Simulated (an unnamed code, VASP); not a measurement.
**WSeS (2H-WSSe bilayer, like faces together) in two plane-wave programs**

One calculation is typed for both programs; each brings its own data sets. How far apart do they land? Of the first pair: The structure shown is the start of the unnamed-code relaxation below; VASP solves that cell, so the two are compared at the walk's first step.

Calculated with the unnamed code; plane waves, with VASP 6.6.1 beside it; PBE with D3(BJ).

## (1) Set-up

The cell holds 6 atoms: 2 Se, 2 W and 2 S. Cell: a = 3.250 Å, b = 3.250 Å, c = 51.410 Å, α = 90.0°, β = 90.0°, γ = 120.0°. Vacuum lies along c.

## (2) the unnamed code: relaxation, PBE with D3(BJ)

The unnamed code runs on its PAW soft_1 files.

The two programs are compared at the cell with which this relaxation starts, whose forces are those of its first step.

File input.yaml:

```yaml
crystal:
  lattice:
    - [3.25, 0.0, 0.0]
    - [-1.625, 2.8145825623, 0.0]
    - [0.0, 0.0, 51.4096256157]
  atoms:
    - { symbol: Se, position: [0.3333333333, 0.6666666667, 0.4007031709] }
    - { symbol: W, position: [0.0, 0.0, 0.4378697504] }
    - { symbol: S, position: [0.3333333333, 0.6666666667, 0.4708225846] }
    - { symbol: Se, position: [0.6666666667, 0.3333333333, 0.5992968291] }
    - { symbol: W, position: [0.3333333333, 0.6666666667, 0.5621302496] }
    - { symbol: S, position: [0.6666666667, 0.3333333333, 0.5291774154] }
  periodic: [true, true, false]
kpoints:
  mp_grid: { grid: [12, 12, 1] }
hamiltonian:
  xc: pbe
  dispersion: d3bj
  pseudopotentials: { kind: paw, paw: { folder: soft_1 } }
scf:
  occupations: { method: fermi_dirac, width: 0.05 }
  convergence: { dr2_threshold: 1.0e-09 }
relax:
  f_tol: 0.004
  max_steps: 90
  cell: {}
output:
  write_potential: true
  write_density: true
  volumetric_format: npy
```

The run is started by

```
$ dft run input.yaml --threads 4 --pin off --max-ram 6144MiB --backend cpu --events-out ev --progress --plain --runs-dir out
```

Numbers of over 12 decimals in the logs are rounded to 6 here.

Log:

```text
Warning: relax.cell: scf.convergence.dr2_threshold = 1e-9 eV is looser than the 1.46904369569e-10 eV advised for a relaxation that steers and ends on the stress (1e-10 eV for each atom of the cell: 6, times the square of relax.cell.stress_2d_tol = 0.05 N/m over 20.2 Å (the atoms' height at the walk's start and 5 Å past either face), 2.474e-2 GPa, over a crystal's default 0.05). What an SCF threshold leaves in a stress goes as its square root, and in the free energy as the threshold itself, and one threshold admits the most on a small cell: [figures from the program's tests cut] Set scf.convergence.dr2_threshold to 1.46904369569e-10 eV or tighter. [rest of the remark cut]
Engine: dft, x86_64-unknown-linux-gnu
Pseudopotentials: kind: paw
Pseudopotential: Se, paw, valence charge 16, recommended cutoff 420 eV (normal), soft_1/Se.paw
Pseudopotential: W, paw, valence charge 14, recommended cutoff 420 eV (normal), soft_1/W.paw
Pseudopotential: S, paw, valence charge 6, recommended cutoff 420 eV (normal), soft_1/S.paw
Functional definition: PBE
  parameter kappa = 0.804
  parameter beta = 0.066725
  exchange = pbe_x(kappa = kappa, mu = beta*pi^2/3)
  correlation = pbe_c(beta = beta)
Crystal: 6 atoms, lattice volume = 470.264 Å³
Basis set: ecut = 420 eV, 9399 PW (Γ), exchange–correlation on 48×48×720 points (8 copies of the dense FFT grid, shifted against one another)
Bands: 44, of which v1, the nominal top of the filled ones, is band 36 counted from 1 (35 counted from 0)
Symmetry: 6 space group operations
Space group: P3m1 (ITA 156), of the structure as read, at distance tolerance 7.8e-5 Å
k-points: 19 of 144 (time reversal used)
Non-local potential: Se, projectors of the file, l = 0: 2, l = 1: 2, l = 2: 3, l = 3: 1
Non-local potential: W, projectors of the file, l = 0: 3, l = 1: 2, l = 2: 2, l = 3: 1
Non-local potential: S, projectors of the file, l = 0: 2, l = 1: 2, l = 2: 1
PAW form: soft (Blöchl's): semilocal exchange-correlation on the pseudo side does not see the compensation charge
PAW one-centre angular grid: Se, 590 points (default); XC on 64 Gauss nodes
PAW one-centre angular grid: W, 590 points (default); XC on 64 Gauss nodes
PAW one-centre angular grid: S, 110 points (default); XC on 64 Gauss nodes
Initial density: superposition of atomic densities (neutral atoms: chi_scale 0, normalization atom)
Initial wavefunctions: pseudopotential atomic-orbital guess
Functional: x = pbe(κ = 0.804, μ = 0.219515), c = pbe(β = 0.066725)
SCF iter   1: F=—  HF=-33520.157582 eV  |F-HF|=—  |Δ(HF+E_count)|=         —  Δρ=2.03e-2  dr2=3.31e0  ethr=3.10e-3  ⟨swp⟩=17.6  Hψ=5651  notcnv=0
preconditioner: auto → Resta (q_TF=auto, 1.996 Å⁻¹)  ε∞=2.6  [insulator: Δε(μ)=1.167 eV  Ē_g=8.070 eV  σ=0.050 eV  W_gap=1.00  n_scr=32 (ndim 8)  ℏωp=10.3 eV  f_vac=0.724  D(μ)=0.00/eV (n_scr^D=0)  ε∞_Penn≈2.6  vacuum switching on, ρ_ref=4.7e-3 e/Å³]
SCF iter   2: F=—  HF=-33519.689440 eV  |F-HF|=—  |Δ(HF+E_count)|=   4.68e-1  Δρ=1.08e-2  dr2=3.34e0  ethr=3.10e-3  ⟨swp⟩=4.1  Hψ=1673  notcnv=0  defer=49
SCF iter   3: F=—  HF=-33519.538543 eV  |F-HF|=—  |Δ(HF+E_count)|=   1.51e-1  Δρ=7.73e-3  dr2=1.88e0  ethr=3.10e-3  ⟨swp⟩=3.9  Hψ=1616  notcnv=0  defer=47
SCF iter   4: F=—  HF=-33519.423303 eV  |F-HF|=—  |Δ(HF+E_count)|=   1.15e-1  Δρ=5.53e-3  dr2=3.17e-1  ethr=2.61e-3  ⟨swp⟩=2.4  Hψ=1229  notcnv=0  defer=46
SCF iter   5: F=—  HF=-33519.388897 eV  |F-HF|=—  |Δ(HF+E_count)|=   3.44e-2  Δρ=2.08e-3  dr2=2.40e-2  ethr=4.40e-4  ⟨swp⟩=3.1  Hψ=1408  notcnv=0  defer=46
SCF iter   6: F=—  HF=-33519.390309 eV  |F-HF|=—  |Δ(HF+E_count)|=   1.41e-3  Δρ=5.38e-4  dr2=5.82e-3  ethr=3.33e-5  ⟨swp⟩=3.2  Hψ=1613  notcnv=0  defer=46
SCF iter   7: F=—  HF=-33519.389512 eV  |F-HF|=—  |Δ(HF+E_count)|=   7.96e-4  Δρ=2.22e-4  dr2=1.35e-3  ethr=8.09e-6  ⟨swp⟩=2.9  Hψ=1358  notcnv=0  defer=46
SCF iter   8: F=—  HF=-33519.389417 eV  |F-HF|=—  |Δ(HF+E_count)|=   9.56e-5  Δρ=1.39e-4  dr2=6.29e-4  ethr=1.88e-6  ⟨swp⟩=3.1  Hψ=1302  notcnv=0  defer=46
SCF iter   9: F=—  HF=-33519.389406 eV  |F-HF|=—  |Δ(HF+E_count)|=   1.12e-5  Δρ=8.23e-5  dr2=1.12e-4  ethr=8.73e-7  ⟨swp⟩=2.6  Hψ=1103  notcnv=0  defer=46
SCF iter  10: F=—  HF=-33519.389399 eV  |F-HF|=—  |Δ(HF+E_count)|=   6.56e-6  Δρ=2.18e-5  dr2=9.63e-6  ethr=1.56e-7  ⟨swp⟩=2.9  Hψ=1185  notcnv=0  defer=46
[...]
Crystal: 6 atoms, lattice volume = 461.761 Å³
[...]
preconditioner: auto → Resta (q_TF=auto, 2.002 Å⁻¹)  ε∞=2.5  [insulator: Δε(μ)=1.025 eV  Ē_g=8.574 eV  σ=0.050 eV  W_gap=1.00  n_scr=32 (ndim 8)  ℏωp=10.4 eV  f_vac=0.743  D(μ)=0.00/eV (n_scr^D=0)  ε∞_Penn≈2.5  vacuum switching on, ρ_ref=5.3e-3 e/Å³]
[...]
SCF iter   7: F=—  HF=-33520.472873 eV  |F-HF|=—  |Δ(HF+E_count)|=   4.42e-9  Δρ=1.89e-6  dr2=2.54e-8  ethr=1.76e-10  ⟨swp⟩=2.6  Hψ=1040  notcnv=0
SCF iter   8: F=—  HF=-33520.472873 eV  |F-HF|=—  |Δ(HF+E_count)|=   5.31e-9  Δρ=6.83e-7  dr2=2.81e-9  ethr=3.53e-11  ⟨swp⟩=2.8  Hψ=1273  notcnv=0
SCF iter   9: F=-33520.472873 eV  HF=-33520.472873 eV  |F-HF|=2.40e-10  |Δ(HF+E_count)|=   2.43e-9  Δρ=2.27e-7  dr2=4.42e-10  ethr=1.39e-12  ⟨swp⟩=13.1  Hψ=6532  notcnv=0
SCF 7 converged in 9 iterations: F = -33520.472873 eV  dr2 = 4.42e-10
relax step   7: F+E_penalty+E_count = -33520.47287346 eV  Δ(F+E_penalty+E_count) = -1.365e-5 eV  max|allowed force component| = 2.602e-3 eV/Å  Δτ_max = 0.0029 Å  P = +0.014 N/m  Ω = 461.761 Å³  energy of the carried Pulay correction = +4.441e-4 eV  fix = [c, alpha, beta]  reactions: c +0.000 N/m  (9 SCF iters, accepted)
Initial wavefunctions: pseudopotential atomic-orbital guess (no wavefunctions were taken with the density)
iter 1 solved again at ethr=5.71e-7 eV; its pass at ethr=3.10e-3 eV (dr2=4.11e-4 eV) is discarded
SCF iter   1: F=—  HF=-33520.472395 eV  |F-HF|=—  |Δ(HF+E_count)|=         —  Δρ=1.55e-5  dr2=2.03e-7  ethr=5.71e-7  ⟨swp⟩=6.1  Hψ=9307  notcnv=0
eigensolver tolerance schedule: the retry pair's looser diagonalisation over-reported the residual by 2020.91 of it (diagonalisation noise at 0.59 of the residual, at the tolerance the schedule requests for it); recorded, not acted on — ethr = c·dr2/N_el stays at c = 1.0e-1
preconditioner: auto → Resta (q_TF=auto, 2.002 Å⁻¹)  ε∞=2.5  [insulator: Δε(μ)=1.026 eV  Ē_g=8.574 eV  σ=0.050 eV  W_gap=1.00  n_scr=32 (ndim 8)  ℏωp=10.4 eV  f_vac=0.743  D(μ)=0.00/eV (n_scr^D=0)  ε∞_Penn≈2.5  vacuum switching on, ρ_ref=5.3e-3 e/Å³]
SCF iter   2: F=—  HF=-33520.472327 eV  |F-HF|=—  |Δ(HF+E_count)|=   6.74e-5  Δρ=8.06e-6  dr2=9.00e-8  ethr=2.82e-10  ⟨swp⟩=5.1  Hψ=2835  notcnv=0
SCF iter   3: F=—  HF=-33520.472327 eV  |F-HF|=—  |Δ(HF+E_count)|=   4.81e-8  Δρ=3.79e-6  dr2=7.54e-8  ethr=1.25e-10  ⟨swp⟩=3.2  Hψ=1495  notcnv=0
SCF iter   4: F=—  HF=-33520.472327 eV  |F-HF|=—  |Δ(HF+E_count)|=   3.14e-9  Δρ=9.58e-7  dr2=2.38e-8  ethr=1.05e-10  ⟨swp⟩=2.7  Hψ=1163  notcnv=0
SCF iter   5: F=—  HF=-33520.472327 eV  |F-HF|=—  |Δ(HF+E_count)|=   1.62e-9  Δρ=4.67e-7  dr2=3.33e-9  ethr=3.31e-11  ⟨swp⟩=3.0  Hψ=1289  notcnv=0
SCF iter   6: F=-33520.472327 eV  HF=-33520.472327 eV  |F-HF|=6.55e-11  |Δ(HF+E_count)|=  5.82e-11  Δρ=2.38e-7  dr2=2.65e-10  ethr=1.39e-12  ⟨swp⟩=14.2  Hψ=7233  notcnv=0
SCF 8 converged in 6 iterations: F = -33520.472327 eV  dr2 = 2.65e-10
relax step   8: F+E_penalty+E_count = -33520.47232746 eV  Δ(F+E_penalty+E_count) = +5.460e-4 eV  max|allowed force component| = 2.740e-3 eV/Å  Δτ_max = 0.0000 Å  P = +0.023 N/m  Ω = 461.761 Å³  fix = [c, alpha, beta]  reactions: c +0.000 N/m  stress off target by 2.29e-2 N/m on what of the cell is left free  SCF on the basis re-selected at this cell (its energy is not comparable with the rows above)  (6 SCF iters)
basis re-selected at this cell: Δ(F+E_penalty+E_count) = +5.460e-4 eV, ΔP = +0.009 N/m vs the last step (what re-selecting the basis moved, of the pressure what is left beyond the Pulay correction that the steps carried, after the strain that the cell walked since its last selection, with what the two solves' SCF thresholds leave and, on support functions, any second-order correction that the steps lacked; it is no m [...]
SCF converged after 6 iterations
Free energy (F): -33520.472327 eV
Harris-Foulkes:  -33520.472327 eV  (|F-HF|=6.55e-11)
Internal energy: -33520.472326 eV  (E = F + TS)
E sigma→0 (E₀):  -33520.472327 eV
Entropy (-TS):   -0.000002 eV (-0.000 meV/atom)
Fermi energy:    -3.932507 eV
--- Per-component energies (eV) ---
  E_band       = -2258.214491
  E_kinetic    = 1279.421754
  E_local      = -456952.241612  (includes V_loc(G=0)·N_el)
  E_nonlocal   = -690.135126
  E_hartree    = 227817.305606
  E_xc         = -884.958856
  E_vxc        = -811.126318  (∫ρ·V_xc dr)
  E_paw        = -22632.096515  (= ΣΔE_a)
  E_vpaw       = -718.747752  (= ΣTr[D̂ρ^β])
  E_aug_tail   = -0.000434  (compensation charges beyond the density's cutoff)
  E_ewald      = 218544.547293
  E_disp       = -2.314437  (pairwise vdW)
  E_smearing   = -0.000002  (= −TS)
  E_closure    = 0.000000  (closes the sum)
  Σ components = -33520.472327   (vs F -33520.472327, Δ=0.00e0)
--- Forces (eV/Å), atoms counted from 1 ---
  atom   1  Se     0.00000000    -0.00000000    -0.00092327
  atom   2  W     -0.00000000     0.00000000    -0.00233463
  atom   3  S      0.00000000     0.00000000     0.00274010
  atom   4  Se     0.00000000    -0.00000000     0.00103644
  atom   5  W      0.00000000     0.00000000     0.00203289
  atom   6  S      0.00000000     0.00000000    -0.00255201
  max |Σ_I F_I| component: 4.77e-7 eV/Å
--- 2D stress c σ (N/m, compression-positive) ---
        0.022879      -0.000000      -0.000000
       -0.000000       0.022879      -0.000000
       -0.000000      -0.000000       0.000000
  P = ½ c Tr σ = 0.0229 N/m
--- Band table (eV; the first three rows and the last of 19) ---
  k-point 0: bands = [... 32 lower, -6.2034, -6.2034, -5.4928, -4.3985, -2.1544, -2.1544, -1.9995, -1.9995, ... 4 higher]
  k-point 1: bands = [... 32 lower, -6.3307, -6.2345, -5.4943, -4.5953, -2.2905, -2.2276, -2.1571, -2.1215, ... 4 higher]
  k-point 2: bands = [... 32 lower, -6.5500, -6.3703, -5.6000, -5.1413, -2.9112, -2.7058, -2.3532, -2.2656, ... 4 higher]
  k-point 18: bands = [... 32 lower, -7.4857, -7.3250, -5.0778, -4.9809, -3.2623, -3.1767, -2.0608, -1.9847, ... 4 higher]
  the weakly bound empty levels are not read free of the cell's end (no_gap_told)
--- Relaxed structure (7 steps of the walk, 6 accepted, 1 SCFs on fresh bases) ---
  F+E_penalty+E_count = -33520.47232746 eV   max|allowed force component| = 2.740e-3 eV/Å   (the final SCF, on the basis selected at the relaxed cell)
  cell:  # Å, volume = 461.7614 Å³
    - [3.220485, 0, 0]
    - [-1.610243, 2.789022, 0]
    - [0, 0, 51.4096256157]
  atoms:
    - { symbol: Se, position: [0.333333, 0.666667, 0.408655] }
    - { symbol: W, position: [-1.8503717076816678e-17, -3.392348130790114e-17, 0.442080] }
    - { symbol: S, position: [0.333333, 0.666667, 0.472004] }
    - { symbol: Se, position: [0.666667, 0.333333, 0.591343] }
    - { symbol: W, position: [0.333333, 0.666667, 0.557932] }
    - { symbol: S, position: [0.666667, 0.333333, 0.527986] }
```

Elapsed: 73 s, on 4 threads of Intel Xeon Platinum 8375C at 2.90GHz (Ice Lake), shared host; peak memory 1 GiB.

The column dr2 measures how far the density is from self-consistency, as an energy; F and HF (Harris–Foulkes) agree once it is small.

(Continued in part 2 of 2.)

[Lines on the potential files, build, host, timing and source positions are cut from VASP's logs without a mark.]

[Logs are printed without paths, hosts, clocks, repeated set-up lines and the standing remarks that a program may print on its own settings, such as how far it seeks lower states.]

[Hosts, paths, dates, database ids (printed as entryN), source tags and the programs' standing remarks are cut or masked in the printed files.]

[VASP runs that did not converge can be left out without a line of their own.]
